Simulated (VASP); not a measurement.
A convergence study with VASP on As (space group R-3m): a few settings are varied, all else stays as given below, so the limit is that of these other settings.

```xyz
2
Lattice="3.6988 -1.8894 0.0000 3.6988 1.8894 0.0000 2.7336 0.0000 3.1270" Properties=species:S:1:pos:R:3 pbc="T T T"
As     2.3476     0.0000     0.7246
As     7.8314     0.0000     2.4172
```

The numbers are results of PBE GGA, VASP's PBE PAW potentials (set 64) (plane waves; VASP), not measurements. The last row used: 300 eV cut-off, 11×11×11 Γ-centred mesh, Fermi-Dirac smearing of 0.10 eV, potentials As.

```
setting      E (eV/atom)  pressure (GPa)  largest force (eV/Å)  irreducible k-points
-----------  -----------  --------------  --------------------  --------------------
NBANDS = 5       -4.6657            1.21                 0.233                   146
NBANDS = 6       -4.6670            1.12                 0.211                   146
NBANDS = 7       -4.6669            1.11                 0.205                   146
NBANDS = 8       -4.6669            1.11                 0.205                   146
NBANDS = 9       -4.6669            1.11                 0.205                   146
NBANDS = 11      -4.6669            1.11                 0.205                   146
NBANDS = 15      -4.6669            1.11                 0.205                   146
NBANDS = 21      -4.6669            1.11                 0.205                   146
NBANDS = 37      -4.6669            1.11                 0.206                   146
```

VASP warned of too few bands at NBANDS = 5; NBANDS = 6; NBANDS = 7.

Left out are rungs that failed or repeat a setting and relaxations that didn't move; long series are thinned to 24 rows.

The structure is a typed As crystal (space group no. 166). The cell was not relaxed at this level, forces remain on its atoms.
